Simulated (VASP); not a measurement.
Calculation: HSE06 screened hybrid, VASP's PBE PAW potentials (set 64) (plane waves; VASP).

VASP input:

INCAR:
```
# general
SYSTEM    =  C31Si31
PREC      =  Normal
ENCUT     =  400
LREAL     =  Auto
LASPH     =  .TRUE.
ISYM      =  0
NELECT    =  249.0

# electronic loop
EDIFF     =  1E-5
NELM      =  50
NELMIN    =  4
ALGO      =  Normal

# smearing
ISMEAR    =  0
SIGMA     =  0.05

# functional
GGA       =  PE
LHFCALC   =  .TRUE.
AEXX      =  0.25
HFSCREEN  =  0.2
PRECFOCK  =  Fast

# spin
ISPIN     =  2
MAGMOM    =  62*0.0161
NUPDOWN   =  1

# ions
ISIF      =  0

# output
LWAVE     =  .FALSE.
LCHARG    =  .FALSE.
LORBIT    =  10
```

### KPOINTS
```
Automatic mesh
0
Gamma
1 1 1
0 0 0
```

POSCAR:
```
C31Si31
1
    8.7583314355     0.0000000000     0.0000000000
    0.0000000000     8.7583314355     0.0000000000
    0.0000000000     0.0000000000     8.7583314355
Si C
31 31
Direct
  0.4993694802   0.9998325191   0.9997629147
  0.7499295703   0.2499067354   0.9983890186
  0.7499018728   0.9982445561   0.2500157721
  0.0004597575   0.9994248066   0.9993953482
  0.2504883839   0.2491601638   0.9990205553
  0.4999273130   0.4999692601   0.9986163213
  0.7508401701   0.7495150956   0.9989336717
  0.2503637688   0.9991941099   0.2491371982
  0.4997096769   0.2473066978   0.2474834922
  0.7526067523   0.5002582534   0.2472385390
  0.4998480711   0.9985388934   0.5000027363
  0.7523765169   0.2475816156   0.4998664793
  0.7507234788   0.9991753138   0.7493834699
  0.0001464215   0.5005486620   0.9998230848
  0.2502235529   0.7496690672   0.0002108460
  0.0016536491   0.2500068334   0.2499928616
  0.2520387241   0.5017113091   0.2533106006
  0.4983004386   0.7479411660   0.2532152470
  0.0000378125   0.9998254352   0.5005056405
  0.2519614847   0.2533304046   0.5017953221
  0.7464916775   0.7478478130   0.5018338573
  0.2502819309   0.0000620657   0.7495849391
  0.4982395502   0.2533153874   0.7478553547
  0.7466143650   0.5015803619   0.7480034970
  0.0006817064   0.7494967000   0.2492443863
  0.0013015248   0.4999920096   0.5000221330
  0.2526859894   0.7472823210   0.4993860999
  0.0007429969   0.2491210176   0.7494815792
  0.2525622407   0.4996320519   0.7473493675
  0.5002749987   0.7472595952   0.7474304759
  0.9998593463   0.7496291649   0.7495427507
  0.6265498038   0.1252340563   0.1253671207
  0.8746718490   0.3733096431   0.1252916307
  0.8746254505   0.1253043648   0.3732572424
  0.1253732681   0.1245560762   0.1244055846
  0.3765481626   0.3755894040   0.1263840638
  0.6243318552   0.6234828427   0.1261840436
  0.8753879640   0.8745580366   0.1244667532
  0.3764111077   0.1263271180   0.3757034666
  0.8734213191   0.6234014350   0.3757130458
  0.6242541759   0.1264419282   0.6232550281
  0.8735423493   0.3756182503   0.6233712805
  0.8753776922   0.1244642764   0.8745462226
  0.1240923111   0.6239687541   0.1240168476
  0.3759147466   0.8758809842   0.1238934737
  0.1253318946   0.3747410459   0.3747484548
  0.3648950887   0.6351979970   0.3652572977
  0.6251542468   0.8745388129   0.3747898707
  0.1240798139   0.1238545281   0.6239956321
  0.3646849770   0.3655230100   0.6352154174
  0.6344187267   0.6350836823   0.6353958075
  0.8759592615   0.8757930545   0.6239403131
  0.3759718262   0.1238785729   0.8756946474
  0.6251960142   0.3746512199   0.8746833703
  0.8761463225   0.6239729747   0.8756962517
  0.1235752836   0.8763508607   0.3756962326
  0.1246293403   0.6252647964   0.6250393214
  0.3747383467   0.8752353709   0.6251643334
  0.1235906126   0.3757217921   0.8763064331
  0.3746558479   0.6251509902   0.8754677249
  0.6241718993   0.8763799540   0.8762211311
  0.1249382195   0.8749857817   0.8749673969
```

POTCAR, in this order: Si C (PBE.64 set). Program: vasp_gam. Read from the step before: WAVECAR.

The run wrote:

### OUTCAR
```
 ion  position               nearest neighbor table
   1  0.499  1.000  1.000-  53 1.88  45 1.88  61 1.88  32 1.91   9 3.07   5 3.09   8 3.09  22 3.09
                            15 3.09   2 3.10   3 3.10  13 3.11   7 3.11  30 3.13  18 3.13  23 3.13
   2  0.750  0.250  0.998-  54 1.89  43 1.89  32 1.90  33 1.90  10 3.09   9 3.09  28 3.09  13 3.09
                             6 3.10   1 3.10  14 3.10   4 3.10  24 3.11  23 3.11   3 3.12  16 3.12
   3  0.750  0.998  0.250-  48 1.89  38 1.89  32 1.90  34 1.90  12 3.09   9 3.09  25 3.09   7 3.10
                            11 3.10  19 3.10   1 3.10   4 3.10  18 3.11  21 3.11   2 3.12  16 3.12
   4  0.000  0.999  0.999-  62 1.89  43 1.90  38 1.90  35 1.90  15 3.09   7 3.09  28 3.09  22 3.09
                             8 3.09  31 3.09  13 3.09   5 3.10  25 3.10   2 3.10   3 3.10  16 3.10
   5  0.250  0.249  0.999-  53 1.89  35 1.90  59 1.90  36 1.92   9 3.08   1 3.09  22 3.09  23 3.09
                            28 3.09   4 3.10  16 3.10   8 3.10   6 3.10  14 3.11  29 3.11  17 3.14
   6  0.500  0.500  0.999-  60 1.89  54 1.89  37 1.90  36 1.90  24 3.08  23 3.08  30 3.09  29 3.09
                            15 3.09   2 3.10   5 3.10   7 3.10  10 3.10   9 3.11  18 3.11  17 3.11
   7  0.751  0.750  0.999-  55 1.89  38 1.90  61 1.90  37 1.92  10 3.08  14 3.09  31 3.09  24 3.09
                            13 3.09   4 3.09   3 3.10  25 3.10   6 3.10   1 3.11  30 3.11  18 3.14
   8  0.250  0.999  0.249-  45 1.89  35 1.90  56 1.90  39 1.92   9 3.08   1 3.09  15 3.09  18 3.09
                            25 3.09  16 3.09   4 3.09   5 3.10  11 3.10  19 3.11  27 3.11  20 3.14
   9  0.500  0.247  0.247-  32 1.88  39 1.88  36 1.88   1 3.07   8 3.08   5 3.08   3 3.09   2 3.09
                            11 3.10   6 3.11  20 3.11  17 3.11  12 3.13  10 3.13
  10  0.753  0.500  0.247-  33 1.88  40 1.88  37 1.88  14 3.07  25 3.08   7 3.08   2 3.09  16 3.09
                             6 3.10  26 3.11  18 3.11  21 3.11  12 3.13   9 3.13
  11  0.500  0.999  0.500-  58 1.89  48 1.89  39 1.90  41 1.90  21 3.08  18 3.08  27 3.09  30 3.09
                            22 3.09   3 3.10  13 3.10   8 3.10   9 3.10  12 3.11  23 3.11  20 3.11
  12  0.752  0.248  0.500-  34 1.88  41 1.88  42 1.89  19 3.07  13 3.08  28 3.08  16 3.09   3 3.09
                            26 3.10  11 3.11  23 3.11  24 3.11   9 3.13  10 3.13
...
```

### OSZICAR
```
       N       E                     dE             d eps       ncg     rms          rms(c)
DAV:   1    -0.522447690326E+03   -0.52245E+03   -0.97270E+00   624   0.788E+00    0.145E+01
DAV:   2    -0.522526302709E+03   -0.78612E-01   -0.30464E-01   672   0.132E+00    0.104E+01
DAV:   3    -0.522585039558E+03   -0.58737E-01   -0.16195E-01   752   0.108E+00    0.626E+00
DAV:   4    -0.522584698090E+03    0.34147E-03   -0.18088E-01   732   0.102E+00    0.365E+00
DAV:   5    -0.522588260741E+03   -0.35627E-02   -0.50490E-02   736   0.502E-01    0.211E+00
DAV:   6    -0.522585747432E+03    0.25133E-02   -0.62605E-03   688   0.175E-01    0.123E+00
DAV:   7    -0.522585067675E+03    0.67976E-03   -0.30159E-03   692   0.107E-01    0.708E-01
DAV:   8    -0.522584838779E+03    0.22890E-03   -0.73332E-04   720   0.620E-02    0.412E-01
DAV:   9    -0.522584753069E+03    0.85710E-04   -0.52524E-04   772   0.522E-02    0.237E-01
DAV:  10    -0.522584753086E+03   -0.17422E-07   -0.29004E-04   768   0.355E-02    0.133E-01
DAV:  11    -0.522584756605E+03   -0.35183E-05   -0.13705E-04   692   0.221E-02    0.777E-02
DAV:  12    -0.522584763052E+03   -0.64475E-05   -0.10300E-04   552   0.176E-02    0.478E-02
DAV:  13    -0.522584770102E+03   -0.70497E-05   -0.97732E-05   580   0.180E-02
   1 F= -.52258477E+03 E0= -.52258477E+03  d E =-.668523E-11  mag=     1.0000
```

**OUTCAR**
```
------------------------ aborting loop because EDIFF is reached ----------------------------------------
  volume of cell :      671.84
      direct lattice vectors                 reciprocal lattice vectors
     8.758331436  0.000000000  0.000000000     0.114176999  0.000000000  0.000000000
     0.000000000  8.758331436  0.000000000     0.000000000  0.114176999  0.000000000
     0.000000000  0.000000000  8.758331436     0.000000000  0.000000000  0.114176999
 POSITION                                       TOTAL-FORCE (eV/Angst)
 -----------------------------------------------------------------------------------
      4.37364      8.75686      8.75625        -0.031771     -0.118541      0.108795
      6.56813      2.18877      8.74422        -0.017501     -0.016473      0.033652
      6.56789      8.74296      2.18972         0.013278     -0.055587      0.018593
      0.00403      8.75329      8.75304         0.000132     -0.042795      0.056327
      2.19386      2.18223      8.74975         0.040417      0.035178      0.109387
      4.37853      4.37890      8.74621        -0.033236      0.057107      0.169025
      6.57611      6.56450      8.74899         0.016901     -0.037808     -0.008251
      2.19277      8.75127      2.18203        -0.014089     -0.162457     -0.046740
      4.37662      2.16599      2.16754        -0.122169      0.098513     -0.322641
      6.59158      4.38143      2.16540        -0.023176      0.160708     -0.192017
      4.37784      8.74553      4.37919        -0.014086     -0.189165     -0.007752
      6.58956      2.16840      4.37800         0.226035     -0.033579      0.104696
      6.57509      8.75111      6.56335        -0.021704     -0.044701      0.010474
      0.00128      4.38397      8.75678         0.025172      0.287185      0.087274
      2.19154      6.56585      0.00185        -0.001870     -0.040716      0.157768
      0.01448      2.18964      2.18952         0.011024     -0.037004      0.025972
      2.20744      4.39415      2.21858         0.320017      0.674145      0.181736
      4.36428      6.55072      2.21774        -0.586399     -0.356479      0.307267
      0.00033      8.75680      4.38359        -0.006879     -0.101283     -0.221273
      2.20676      2.21875      4.39489        -0.210657     -0.100718     -0.426248
      6.53802      6.54990      4.39523        -0.193305     -0.116476      0.054405
      2.19205      0.00054      6.56511         0.064398     -0.128468     -0.011874
      4.36375      2.21862      6.54997         0.307280     -0.236383      0.266218
      6.53910      4.39301      6.55126         0.078268      0.274080     -0.026479
      0.00597      6.56434      2.18296         0.146683     -0.007464     -0.072463
      0.01140      4.37910      4.37936         0.011212      0.052189     -0.007880
      2.21311      6.54495      4.37379         0.349904     -0.317720     -0.596542
      0.00651      2.18188      6.56421        -0.085995      0.061457     -0.018395
      2.21202      4.37594      6.54553        -0.262809      0.434089      0.237763
      4.38157      6.54475      6.54624         0.116677     -0.038901     -0.091219
      8.75710      6.56550      6.56474        -0.020383     -0.067486      0.020523
      5.48753      1.09684      1.09801         0.006905      0.057690      0.020842
      7.66067      3.26957      1.09735        -0.032753     -0.021741      0.009804
      7.66026      1.09746      3.26911        -0.048038      0.064790      0.014830
      1.09806      1.09090      1.08959        -0.003809      0.045496      0.000768
      3.29793      3.28954      1.10691        -0.012895     -0.152442     -0.079216
      5.46811      5.46067      1.10516         0.104500     -0.093705     -0.061457
      7.66694      7.65967      1.09012        -0.024861      0.017161      0.001727
      3.29673      1.10641      3.29054         0.128284      0.105764      0.132503
      7.64971      5.45996      3.29062        -0.011281     -0.158760      0.040877
      5.46742      1.10742      5.45867        -0.072571      0.086759     -0.014917
      7.65077      3.28979      5.45969        -0.000327     -0.070145      0.049207
      7.66685      1.09010      7.65957        -0.020162      0.047075     -0.021493
      1.08684      5.46493      1.08618        -0.200284     -0.185016     -0.207419
      3.29239      7.67126      1.08510         0.099037      0.218036     -0.228494
      1.09770      3.28211      3.28217        -0.034372     -0.146062      0.078091
      3.19587      5.56327      3.19904        -0.148021      0.005783     -0.058195
      5.47531      7.65950      3.28253         0.107302      0.138306      0.003118
      1.08673      1.08476      5.46516         0.151816      0.220065      0.175485
      3.19403      3.20137      5.56343         0.010680     -0.154684      0.142075
      5.55645      5.56227      5.56501         0.092863     -0.072946      0.186987
      7.67194      7.67049      5.46468         0.027591      0.051516      0.089274
      3.29289      1.08497      7.66962        -0.072975      0.241544     -0.174766
      5.47567      3.28132      7.66077        -0.026405     -0.087443     -0.071763
      7.67358      5.46496      7.66964        -0.027656     -0.116063      0.004468
      1.08231      7.67537      3.29047        -0.186965      0.196785      0.117849
      1.09155      5.47628      5.47430        -0.016179     -0.077778      0.099213
      3.28208      7.66560      5.47540        -0.019693      0.110707      0.094852
      1.08245      3.29070      7.67498         0.133943     -0.160593     -0.148461
      3.28136      5.47528      7.66764        -0.016985     -0.061581     -0.069692
      5.46670      7.67563      7.67424         0.021854      0.043122      0.024364
      1.09425      7.66342      7.66325         0.010086      0.023909     -0.050560
 -----------------------------------------------------------------------------------
    total drift:                                0.007293     -0.034291     -0.042863
  FREE ENERGIE OF THE ION-ELECTRON SYSTEM (eV)
  ---------------------------------------------------
  free  energy   TOTEN  =      -522.5847701021 eV

  energy  without entropy=     -522.5847701021  energy(sigma->0) =     -522.58477010

  exchange ACFDT corr.  =         0.00000000  see jH, gK, PRB 81, 115126

 total charge

# of ion       s       p       d       tot
------------------------------------------
    1        0.716   0.988   0.000   1.704
    2        0.712   0.981   0.000   1.693
    3        0.712   0.981   0.000   1.693
    4        0.711   0.982   0.000   1.692
    5        0.713   0.971   0.000   1.684
    6        0.711   0.982   0.000   1.693
    7        0.713   0.970   0.000   1.683
    8        0.713   0.968   0.000   1.681
    9        0.737   0.912   0.000   1.649
   10        0.736   0.906   0.000   1.643
   11        0.711   0.982   0.000   1.693
   12        0.738   0.917   0.000   1.654
   13        0.713   0.968   0.000   1.682
   14        0.716   0.987   0.000   1.703
   15        0.710   0.977   0.000   1.688
   16        0.712   0.981   0.000   1.693
   17        0.710   0.984   0.000   1.694
   18        0.710   0.983   0.000   1.693
   19        0.716   0.988   0.000   1.705
   20        0.712   0.989   0.000   1.701
   21        0.711   0.985   0.000   1.696
   22        0.711   0.979   0.000   1.690
   23        0.712   0.990   0.000   1.702
   24        0.711   0.988   0.000   1.698
   25        0.713   0.968   0.000   1.681
   26        0.711   0.982   0.000   1.693
...
```
(Selected blocks of OUTCAR.)

The cell is charged, with a uniform compensating background. The supercell is sampled at Γ alone, which is coarse: total energies, pressure and levels can be off, energies of defects by several tenths of an eV.

The cell is a supercell with a defect, built from SiC (zinc blende): vac_Si-vac_C, charge -1. The cell's shape comes from a PBE relaxation.
